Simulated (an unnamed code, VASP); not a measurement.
## Cross-check of Y2C between VASP and the unnamed code

One calculation is typed for both programs; each brings its own data sets. How far apart do they land? The cell is taken from a series of runs on this material, whose earlier steps may have relaxed, scaled, displaced or heated it; both programs get it as it stands.

Program: the unnamed code. Level of theory: plane waves, with VASP 6.6.1 beside it; LDA. Results are calculated unless marked as measured.

## (1) Starting point

The cell holds 3 atoms: 1 C and 2 Y. Its edges and angles: a = 3.463 Å, b = 3.463 Å, c = 28.600 Å, α = 90.0°, β = 90.0°, γ = 120.0°. Vacuum lies along c.

Structure file:

```cif
data_structure
_symmetry_space_group_name_H-M 'P 1'
_symmetry_Int_Tables_number 1
_cell_length_a 3.4634
_cell_length_b 3.4634
_cell_length_c 28.6000
_cell_angle_alpha 90.000
_cell_angle_beta 90.000
_cell_angle_gamma 120.000
_cell_volume 297.10
loop_
_atom_site_label
_atom_site_type_symbol
_atom_site_fract_x
_atom_site_fract_y
_atom_site_fract_z
_atom_site_occupancy
C1 C 0.00000 0.00000 0.34965 1
Y2 Y 0.33333 0.66667 0.39636 1
Y3 Y 0.66667 0.33333 0.30295 1
```

## (2) VASP: zone-centre phonons, LDA

Second derivatives magnify differences that forces hide, and they need a tight electronic threshold.

Lines of VASP's logs that name or quote its potential files are left out.

INCAR

```
SYSTEM = Y2C
PREC = Accurate
ENCUT = 600
EDIFF = 1E-08
NELM = 120
ISMEAR = -1
SIGMA = 0.1
LREAL = .FALSE.
ALGO = Normal
GGA = PW92
NBANDS = 19
LASPH = .TRUE.
LORBIT = 11
LWAVE = .FALSE.
LCHARG = .FALSE.
ISIF = 2
IBRION = 8
GGA_COMPAT = .FALSE.
NELMDL = -8
KPAR = 2
```

POSCAR

```
Y2C
1.0
    3.4633781697      0.0000000000      0.0000000000
   -1.7316890848      2.9993734778      0.0000000000
    0.0000000000      0.0000000000     28.6000000000
C Y
1 2
Direct
    0.0000000000      0.0000000000      0.3496503497
    0.3333333333      0.6666666667      0.3963553726
    0.6666666667      0.3333333333      0.3029453268
```

KPOINTS

```
Automatic mesh
0
Gamma
12 12 1
0 0 0
```

Potentials, in the order of the species: C and Y_sv (LDA family, release 64).

The run is started by

```bash
$ mpirun -np 2 vasp_std
```

Numbers of over 12 decimals in the logs are rounded to 6 here.

Log:

```text
[banner, memory and clock lines left out]
running    2 mpi-ranks, on    1 nodes
 distrk:  each k-point on    1 cores,    2 groups
 distr:  one band on    1 cores,    1 groups

 POSCAR found type information on POSCAR C Y
 POSCAR found :  2 types and       3 ions
|                                                                             |
|               ----> ADVICE to this user running VASP <----                  |
|                                                                             |
|     You enforced a specific xc type in the INCAR file but a different       |
|     [... a line on the potential file left out ...]
|     I HOPE YOU KNOW WHAT YOU ARE DOING!                                     |
|                                                                             |

 LDA part: xc-table for (Slater(with rela. corr.)+PW92), standard interpolation
 POSCAR, INCAR and KPOINTS ok, starting setup
 FFT: planning ... GRIDC
 FFT: planning ... GRID_SOFT
 FFT: planning ... GRID
 WAVECAR not read
 entering main loop
       N       E                     dE             d eps       ncg     rms          rms(c)
DAV:   1     0.143364418618E+03    0.14336E+03   -0.12798E+04   922   0.116E+03
DAV:   2    -0.116407778088E+02   -0.15501E+03   -0.15172E+03   969   0.255E+02
DAV:   3    -0.309743110453E+02   -0.19334E+02   -0.19090E+02  1160   0.616E+01
DAV:   4    -0.323550890750E+02   -0.13808E+01   -0.13572E+01  1042   0.175E+01
DAV:   5    -0.323929766764E+02   -0.37888E-01   -0.37855E-01  1129   0.262E+00
DAV:   6    -0.323935481143E+02   -0.57144E-03   -0.57134E-03  1062   0.334E-01
DAV:   7    -0.323935673364E+02   -0.19222E-04   -0.19221E-04  1116   0.585E-02
DAV:   8    -0.323935678036E+02   -0.46714E-06   -0.46722E-06  1137   0.850E-03    0.470E+01
DAV:   9    -0.243000797433E+02    0.80935E+01   -0.55829E+01   869   0.303E+01    0.330E+01
DAV:  10    -0.240138370649E+02    0.28624E+00   -0.46955E+00   856   0.931E+00    0.103E+01
DAV:  11    -0.239357471783E+02    0.78090E-01   -0.10127E+00   956   0.368E+00    0.186E+00
DAV:  12    -0.239290991039E+02    0.66481E-02   -0.17744E-01   905   0.187E+00    0.828E-01
DAV:  13    -0.239272419158E+02    0.18572E-02   -0.16290E-02   969   0.659E-01    0.261E-01
DAV:  14    -0.239274322502E+02   -0.19033E-03   -0.41642E-03   925   0.468E-01    0.908E-02
[...]
DAV:  22    -0.239288606173E+02   -0.20659E-04   -0.28432E-06   893   0.315E-03    0.185E-03
DAV:  23    -0.239288707908E+02   -0.10174E-04   -0.50756E-07   769   0.154E-03    0.726E-04
DAV:  24    -0.239288745784E+02   -0.37877E-05   -0.75146E-08   776   0.742E-04    0.486E-04
DAV:  25    -0.239288779505E+02   -0.33721E-05   -0.12446E-07   657   0.485E-04    0.141E-04
DAV:  26    -0.239288782215E+02   -0.27104E-06   -0.52549E-09   729   0.181E-04    0.556E-05
DAV:  27    -0.239288783829E+02   -0.16138E-06   -0.14351E-09   604   0.113E-04    0.488E-05
DAV:  28    -0.239288783950E+02   -0.12118E-07    0.11306E-10   647   0.811E-05    0.193E-05
DAV:  29    -0.239288784024E+02   -0.73424E-08    0.11971E-09   617   0.509E-05
   1 F= -.23928878E+02 E0= -.23879904E+02  d E =-.979488E-01
 Linear response reoptimize wavefunctions to high precision
DAV:   1    -0.239288784024E+02   -0.73214E-10    0.15675E-09   621   0.240E-05
DAV:   2    -0.239288784025E+02   -0.54570E-10    0.16264E-09   487   0.962E-06
DAV:   3    -0.239288784025E+02    0.32742E-10    0.16302E-09   478   0.630E-06
 Linear response DOF=           4
 Linear response progress:
  Degree of freedom:   1/  4
       N       E                     dE             d eps       ncg     rms          rms(c)
RMM:   1    -0.123640087263E+00   -0.12364E+00   -0.27677E-02  3623   0.153E+00
RMM:   2    -0.116808721785E+00    0.68314E-02   -0.98217E-03  3270   0.341E-01    0.454E-01
RMM:   3    -0.117282950349E+00   -0.47423E-03   -0.18610E-03  3198   0.175E-01    0.242E-01
RMM:   4    -0.118233235325E+00   -0.95028E-03   -0.11227E-03  3065   0.139E-01    0.287E-02
RMM:   5    -0.118151196302E+00    0.82039E-04   -0.21736E-04  3576   0.436E-02    0.112E-02
RMM:   6    -0.118105272106E+00    0.45924E-04   -0.43830E-05  3802   0.168E-02    0.761E-03
RMM:   7    -0.118107837649E+00   -0.25655E-05   -0.55399E-06  3791   0.693E-03    0.343E-03
RMM:   8    -0.118110093769E+00   -0.22561E-05    0.78015E-07  3985   0.313E-03    0.581E-04
RMM:   9    -0.118112931238E+00   -0.28375E-05   -0.66488E-07  4004   0.138E-03    0.411E-04
RMM:  10    -0.118114679101E+00   -0.17479E-05    0.30620E-07  4061   0.698E-04    0.116E-04
RMM:  11    -0.118114191266E+00    0.48784E-06    0.74925E-08  4066   0.370E-04    0.571E-05
RMM:  12    -0.118114160692E+00    0.30574E-07   -0.21544E-07  4188   0.214E-04    0.243E-05
RMM:  13    -0.118114176165E+00   -0.15473E-07    0.14902E-08  4089   0.136E-04    0.208E-05
RMM:  14    -0.118114187524E+00   -0.11359E-07   -0.45824E-08  4199   0.103E-04    0.147E-05
RMM:  15    -0.118114188913E+00   -0.13893E-08    0.47669E-08  3965   0.877E-05    0.776E-06
 first order change of Fermi-energy   0.69443E-02
 force on displaced ion       1 direction 1 :  -7.547   0.000   0.000
 Linear response progress:
  Degree of freedom:   2/  4
       N       E                     dE             d eps       ncg     rms          rms(c)
RMM:   1    -0.139093133904E+00   -0.13909E+00   -0.26727E-02  1641   0.153E+00
RMM:   2    -0.132782435703E+00    0.63107E-02   -0.10724E-02  1379   0.369E-01    0.797E-01
RMM:   3    -0.132718296814E+00    0.64139E-04   -0.34946E-03  1394   0.230E-01    0.381E-01
RMM:   4    -0.133619966645E+00   -0.90167E-03   -0.15772E-03  1518   0.132E-01    0.513E-01
RMM:   5    -0.133278202689E+00    0.34176E-03   -0.78343E-04  1445   0.908E-02    0.465E-02
RMM:   6    -0.133309799464E+00   -0.31597E-04   -0.17041E-05  1475   0.361E-02    0.451E-02
RMM:   7    -0.133311891138E+00   -0.20917E-05    0.31876E-05  1606   0.148E-02    0.529E-03
RMM:   8    -0.133303371788E+00    0.85193E-05    0.41035E-05  1645   0.662E-03    0.378E-03
RMM:   9    -0.133303494616E+00   -0.12283E-06    0.31669E-05  1665   0.354E-03    0.155E-03
RMM:  10    -0.133306349632E+00   -0.28550E-05    0.20637E-05  1685   0.201E-03    0.109E-03
RMM:  11    -0.133307221165E+00   -0.87153E-06    0.15354E-05  1745   0.106E-03    0.106E-03
RMM:  12    -0.133307950268E+00   -0.72910E-06    0.88019E-06  1788   0.596E-04    0.191E-04
RMM:  13    -0.133308090411E+00   -0.14014E-06    0.53671E-06  1804   0.331E-04    0.120E-04
RMM:  14    -0.133308196037E+00   -0.10563E-06    0.26374E-06  1728   0.223E-04    0.406E-05
RMM:  15    -0.133308200123E+00   -0.40857E-08    0.17396E-06  1752   0.161E-04    0.309E-05
RMM:  16    -0.133308248909E+00   -0.48786E-07    0.97792E-07  1673   0.134E-04    0.335E-05
RMM:  17    -0.133308286971E+00   -0.38063E-07    0.57135E-07  1694   0.118E-04    0.182E-05
RMM:  18    -0.133308329392E+00   -0.42420E-07    0.27388E-07  1736   0.917E-05    0.136E-05
RMM:  19    -0.133308339662E+00   -0.10270E-07    0.17816E-07  1782   0.791E-05    0.375E-06
RMM:  20    -0.133308346909E+00   -0.72472E-08    0.66953E-08  1753   0.733E-05    0.395E-06
 first order change of Fermi-energy   0.68764E-02
 force on displaced ion       1 direction 3 :   0.000  -0.000  -4.035
 Linear response progress:
  Degree of freedom:   3/  4
       N       E                     dE             d eps       ncg     rms          rms(c)
RMM:   1    -0.257246061266E+00   -0.25725E+00    0.38469E+00  3298   0.110E+01
RMM:   2    -0.240146941362E+00    0.17099E-01   -0.18464E-01  5098   0.206E+00    0.259E-01
RMM:   3    -0.241909047237E+00   -0.17621E-02   -0.15902E-02  6012   0.604E-01    0.184E-01
RMM:   4    -0.242461441834E+00   -0.55239E-03   -0.30253E-03  7049   0.231E-01    0.107E-01
RMM:   5    -0.242566541577E+00   -0.10510E-03   -0.45018E-04  7065   0.102E-01    0.277E-02
RMM:   6    -0.242526897627E+00    0.39644E-04   -0.12772E-04  7202   0.441E-02    0.249E-02
RMM:   7    -0.242488141383E+00    0.38756E-04   -0.88602E-05  7317   0.225E-02    0.135E-02
RMM:   8    -0.242403498618E+00    0.84643E-04   -0.13445E-04  7049   0.133E-02    0.184E-03
RMM:   9    -0.242420548331E+00   -0.17050E-04   -0.92344E-05  7325   0.776E-03    0.198E-03
RMM:  10    -0.242410992175E+00    0.95562E-05   -0.66217E-05  7331   0.463E-03    0.105E-03
RMM:  11    -0.242406626380E+00    0.43658E-05   -0.48653E-05  7384   0.289E-03    0.474E-04
RMM:  12    -0.242406067611E+00    0.55877E-06   -0.32178E-05  7456   0.185E-03    0.337E-04
RMM:  13    -0.242405646048E+00    0.42156E-06   -0.20480E-05  7345   0.128E-03    0.265E-04
RMM:  14    -0.242405640954E+00    0.50934E-08   -0.13103E-05  7508   0.925E-04    0.284E-04
[...]
RMM:  19    -0.242405838671E+00   -0.16921E-07   -0.14919E-06  7390   0.310E-04    0.422E-05
RMM:  20    -0.242405780334E+00    0.58337E-07   -0.99591E-07  7120   0.270E-04    0.340E-05
RMM:  21    -0.242405798365E+00   -0.18031E-07   -0.73250E-07  6267   0.245E-04    0.281E-05
RMM:  22    -0.242405811615E+00   -0.13250E-07   -0.56778E-07  6838   0.216E-04    0.218E-05
RMM:  23    -0.242405812225E+00   -0.61040E-09   -0.36691E-07  7139   0.197E-04    0.252E-05
RMM:  24    -0.242405816876E+00   -0.46513E-08   -0.22976E-07  6526   0.183E-04    0.263E-05
RMM:  25    -0.242405817196E+00   -0.31905E-09   -0.16301E-07  6460   0.173E-04    0.280E-05
RMM:  26    -0.242405816992E+00    0.20382E-09   -0.10747E-07  6309   0.165E-04    0.277E-05
 first order change of Fermi-energy  -0.26908E-03
 force on displaced ion       2 direction 1 :  -5.010  -0.001  -0.003
 Linear response progress:
  Degree of freedom:   4/  4
       N       E                     dE             d eps       ncg     rms          rms(c)
RMM:   1    -0.384348604977E+00   -0.38435E+00    0.39662E+00   845   0.111E+01
RMM:   2    -0.370673986241E+00    0.13675E-01   -0.18718E-01  1309   0.206E+00    0.551E-01
RMM:   3    -0.373106753510E+00   -0.24328E-02   -0.18101E-02  1429   0.661E-01    0.415E-01
RMM:   4    -0.373939543110E+00   -0.83279E-03   -0.45090E-03  1777   0.279E-01    0.319E-01
RMM:   5    -0.374340892472E+00   -0.40135E-03   -0.77682E-04  1713   0.132E-01    0.221E-01
RMM:   6    -0.374138092777E+00    0.20280E-03   -0.28715E-04  1784   0.744E-02    0.425E-02
RMM:   7    -0.374109488747E+00    0.28604E-04   -0.63044E-05  1766   0.343E-02    0.174E-02
RMM:   8    -0.374042687973E+00    0.66801E-04   -0.16342E-05  1829   0.163E-02    0.132E-02
RMM:   9    -0.373988870523E+00    0.53817E-04   -0.56843E-06  1840   0.888E-03    0.272E-03
RMM:  10    -0.373983233747E+00    0.56368E-05   -0.23172E-05  1862   0.469E-03    0.173E-03
RMM:  11    -0.373979494142E+00    0.37396E-05   -0.20501E-05  1881   0.287E-03    0.119E-03
RMM:  12    -0.373976995224E+00    0.24989E-05   -0.12878E-05  1857   0.198E-03    0.212E-04
RMM:  13    -0.373976505262E+00    0.48996E-06   -0.65028E-06  1857   0.140E-03    0.234E-04
RMM:  14    -0.373975693151E+00    0.81211E-06   -0.42801E-06  1819   0.112E-03    0.202E-04
[...]
RMM:  21    -0.373974452822E+00   -0.96929E-07   -0.18137E-07  1769   0.319E-04    0.656E-05
RMM:  22    -0.373974451838E+00    0.98399E-09   -0.16236E-07  1851   0.282E-04    0.858E-05
RMM:  23    -0.373974444634E+00    0.72039E-08   -0.11140E-07  1634   0.280E-04    0.243E-05
RMM:  24    -0.373974490511E+00   -0.45877E-07   -0.99548E-08  1705   0.245E-04    0.108E-05
RMM:  25    -0.373974445583E+00    0.44928E-07    0.34093E-08  1689   0.217E-04    0.212E-05
RMM:  26    -0.373974418691E+00    0.26892E-07   -0.34573E-08  1715   0.201E-04    0.163E-05
RMM:  27    -0.373974401791E+00    0.16900E-07   -0.17517E-08  1716   0.187E-04    0.199E-05
RMM:  28    -0.373974400883E+00    0.90764E-09   -0.44811E-08  1702   0.177E-04    0.882E-06
 first order change of Fermi-energy   0.76330E-01
 force on displaced ion       2 direction 3 :   0.000  -0.000  -8.364
 Linear response finished
```

Parts of OUTCAR (step 2):

```text
ion  position               nearest neighbor table
   1  0.000  0.000  0.350-   2 2.40   3 2.40   2 2.40   3 2.40   3 2.40   2 2.40
   2  0.333  0.667  0.396-   1 2.40   1 2.40   1 2.40   3 3.34   3 3.34   3 3.34
   3  0.667  0.333  0.303-   1 2.40   1 2.40   1 2.40   2 3.34   2 3.34   2 3.34

  LATTYP: Found a hexagonal cell.
 ALAT       =     3.4633781697
 C/A-ratio  =     8.2578334212

 Subroutine GETGRP returns: Found 12 space group operations
 (whereof  6 operations were pure point group operations)

The static configuration has the point symmetry C_3v.
 The point group associated with its full space group is D_3d.

 Found     19 irreducible k-points:

   k-points           NKPTS =     19   k-points in BZ     NKDIM =     19   number of bands    NBANDS=     19

   dimension x,y,z NGX =    28 NGY =   28 NGZ =  240
   dimension x,y,z NGXF=    56 NGYF=   56 NGZF=  480

   ENCUT  =  600.0 eV  44.10 Ry    6.64 a.u.   6.92  6.92 57.12*2*pi/ulx,y,z

   NELECT =      26.0000    total number of electrons

 k-points in reciprocal lattice and weights: Automatic mesh
   0.00000000  0.00000000  0.00000000       0.007
   0.08333333 -0.00000000  0.00000000       0.042
   0.16666667  0.00000000  0.00000000       0.042
   0.25000000  0.00000000  0.00000000       0.042
   0.33333333  0.00000000  0.00000000       0.042
   0.41666667 -0.00000000  0.00000000       0.042
   0.50000000  0.00000000  0.00000000       0.021
   0.08333333  0.08333333  0.00000000       0.042
   0.16666667  0.08333333  0.00000000       0.083
[...]
0.33333333  0.25000000  0.00000000       0.083
   0.33333333  0.33333333  0.00000000       0.014

 average (electrostatic) potential at core
       1 -59.8784       2 -42.0706       3 -42.0706

  Total        0.0484723      0.0484723     -0.0897451      0.0000000      0.0000000      0.0000000
  in kB        0.2614015      0.2614015     -0.4839771      0.0000000      0.0000000      0.0000000
  external PRESSURE =       0.0129420 kB  Pullay stress =       0.0000000 kB

  energy-cutoff  :      600.00
  volume of cell :      297.10
      direct lattice vectors                 reciprocal lattice vectors
     3.463378170  0.000000000  0.000000000     0.288735434  0.166701481  0.000000000
    -1.731689085  2.999373478  0.000000000     0.000000000  0.333402961  0.000000000
     0.000000000  0.000000000 28.600000000     0.000000000  0.000000000  0.034965035

 POSITION                                       TOTAL-FORCE (eV/Angst)
 -----------------------------------------------------------------------------------
      0.00000      0.00000     10.00000         0.000000      0.000000     -0.000000
     -0.00000      1.99958     11.33576         0.000000     -0.000000     -0.025973
      1.73169      0.99979      8.66424         0.000000      0.000000      0.025973
 -----------------------------------------------------------------------------------
    total drift:                               -0.000000     -0.000000     -0.000004

 Eigenvectors and eigenvalues of the dynamical matrix
 ----------------------------------------------------

   1 f  =   12.803020 THz    80.443746 2PiTHz  427.062772 cm-1    52.949012 meV
             X         Y         Z           dx          dy          dz
      0.000000  0.000000 10.000000    -0.924293   -0.287324   -0.000000
     -0.000000  1.999582 11.335764     0.169654    0.052739    0.000000
      1.731689  0.999791  8.664236     0.169654    0.052739    0.000000

   2 f  =   12.803020 THz    80.443746 2PiTHz  427.062772 cm-1    52.949012 meV
             X         Y         Z           dx          dy          dz
      0.000000  0.000000 10.000000     0.287324   -0.924293   -0.000000
     -0.000000  1.999582 11.335764    -0.052739    0.169654    0.000000
      1.731689  0.999791  8.664236    -0.052739    0.169654    0.000000

   3 f  =    9.367551 THz    58.858062 2PiTHz  312.467882 cm-1    38.741062 meV
             X         Y         Z           dx          dy          dz
      0.000000  0.000000 10.000000    -0.000000   -0.000000    0.967304
     -0.000000  1.999582 11.335764     0.000000    0.000000   -0.179335
      1.731689  0.999791  8.664236    -0.000000   -0.000000   -0.179335

   4 f  =    6.351256 THz    39.906115 2PiTHz  211.855080 cm-1    26.266670 meV
             X         Y         Z           dx          dy          dz
      0.000000  0.000000 10.000000    -0.000000    0.000000    0.000000
     -0.000000  1.999582 11.335764     0.000000   -0.000000   -0.707107
      1.731689  0.999791  8.664236    -0.000000   -0.000000    0.707107

   5 f  =    4.147121 THz    26.057129 2PiTHz  138.333061 cm-1    17.151106 meV
             X         Y         Z           dx          dy          dz
      0.000000  0.000000 10.000000    -0.000000    0.000000   -0.000000
     -0.000000  1.999582 11.335764     0.675235    0.209900    0.000000
      1.731689  0.999791  8.664236    -0.675235   -0.209900   -0.000000

   6 f  =    4.147121 THz    26.057129 2PiTHz  138.333061 cm-1    17.151106 meV
             X         Y         Z           dx          dy          dz
      0.000000  0.000000 10.000000     0.000000   -0.000000    0.000000
     -0.000000  1.999582 11.335764     0.209900   -0.675235   -0.000000
      1.731689  0.999791  8.664236    -0.209900    0.675235   -0.000000

   7 f/i=    0.003862 THz     0.024264 2PiTHz    0.128811 cm-1     0.015971 meV
             X         Y         Z           dx          dy          dz
      0.000000  0.000000 10.000000    -0.026081    0.249895   -0.000000
     -0.000000  1.999582 11.335764    -0.071046    0.680726   -0.000000
      1.731689  0.999791  8.664236    -0.071046    0.680726   -0.000000

   8 f/i=    0.003862 THz     0.024264 2PiTHz    0.128811 cm-1     0.015971 meV
             X         Y         Z           dx          dy          dz
      0.000000  0.000000 10.000000    -0.249895   -0.026081   -0.000000
     -0.000000  1.999582 11.335764    -0.680726   -0.071046   -0.000000
      1.731689  0.999791  8.664236    -0.680726   -0.071046   -0.000000

   9 f/i=    0.020072 THz     0.126114 2PiTHz    0.669519 cm-1     0.083010 meV
             X         Y         Z           dx          dy          dz
      0.000000  0.000000 10.000000    -0.000000    0.000000    0.253618
     -0.000000  1.999582 11.335764    -0.000000    0.000000    0.683988
      1.731689  0.999791  8.664236    -0.000000    0.000000    0.683988

 ELASTIC MODULI CONTR FROM IONIC RELAXATION (kBar)
 Direction    XX          YY          ZZ          XY          YZ          ZX
 --------------------------------------------------------------------------------
 XX         -40.9774    -40.0113   -107.0865     -0.0000      8.1889      0.0000
 YY         -40.0113    -40.9774   -107.0865     -0.0000     -8.1889     -0.0000
 ZZ        -107.0865   -107.0865   -283.1880     -0.0000      0.0000     -0.0000
 XY          -0.0000     -0.0000     -0.0000     -0.4830     -0.0000      6.8782
 YZ           8.1889     -8.1889      0.0000     -0.0000   -138.8257     -0.0000
 ZX           0.0000     -0.0000     -0.0000      6.8782     -0.0000    -97.9400
 --------------------------------------------------------------------------------
```

[end of part 1 of 2]

[Lines on the potential files, build, host, timing and source positions are cut from VASP's logs without a mark.]

[Logs are printed without paths, hosts, clocks, repeated set-up lines and the standing remarks that a program may print on its own settings, such as how far it seeks lower states.]

[Hosts, paths, dates, database ids (printed as entryN), source tags and the programs' standing remarks are cut or masked in the printed files.]

[VASP runs that did not converge can be left out without a line of their own.]
